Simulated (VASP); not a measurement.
VASP runs on WSe2 (2H layered) share one base input (LDA (Ceperley-Alder, Perdew-Zunger), plane waves, VASP's LDA PAW potentials (set 64)) and change the settings named in each case.

### INCAR
```
SIGMA=0.05
LREAL=.FALSE.   # projection in real space or not
ALGO=Normal
ISMEAR=0
NELM=100   # most electronic steps
LWAVE=.FALSE.
EDIFF=1E-7   # SCF stop (eV)
LASPH=.TRUE.   # aspherical one-centre terms
LMAXMIX=6   # l cut-off of mixed one-centre charges
SYSTEM=WSe2
ISIF=2
PREC=Accurate
ENCUT=550
LCHARG=.FALSE.
```

POSCAR:
```
WSe2
1.0
  1.6400000000  -2.8405630000   0.0000000000
  1.6400000000   2.8405630000   0.0000000000
  0.0000000000   0.0000000000  12.9600000000
W Se
2 4
Cartesian
  1.6400000000   0.9468562270   3.2400000000
  1.6400000000  -0.9468562270   9.7200000000
  1.6400000000   0.9468562270  11.3918400000
  1.6400000000  -0.9468562270   4.9118400000
  1.6400000000  -0.9468562270   1.5681600000
  1.6400000000   0.9468562270   8.0481600000
```

### KPOINTS
```
Automatic mesh
0
Gamma
7 7 2
0 0 0
```

POTCAR, in this order: W_sv Se (LDA.64 set). Program: vasp_std.

```tsv
change	P (GPa)	electronic steps
base run	-2.38	17
LOPTICS = .TRUE., NBANDS = 27, NEDOS = 601	-2.39	15
LOPTICS = .TRUE., NBANDS = 28, NEDOS = 601	-2.39	15
LOPTICS = .TRUE., NBANDS = 30, NEDOS = 601	-2.39	15
LOPTICS = .TRUE., NBANDS = 34, NEDOS = 601	-2.38	17
LOPTICS = .TRUE., NBANDS = 42, NEDOS = 601	-2.38	15
LOPTICS = .TRUE., NBANDS = 58, NEDOS = 601	-2.38	14
LOPTICS = .TRUE., NBANDS = 90, NEDOS = 601	-2.38	14
LOPTICS = .TRUE., NBANDS = 154, NEDOS = 601	-2.38	14
```

The compound is WSe2 in the 2H layered structure. The cell was not relaxed at this level.
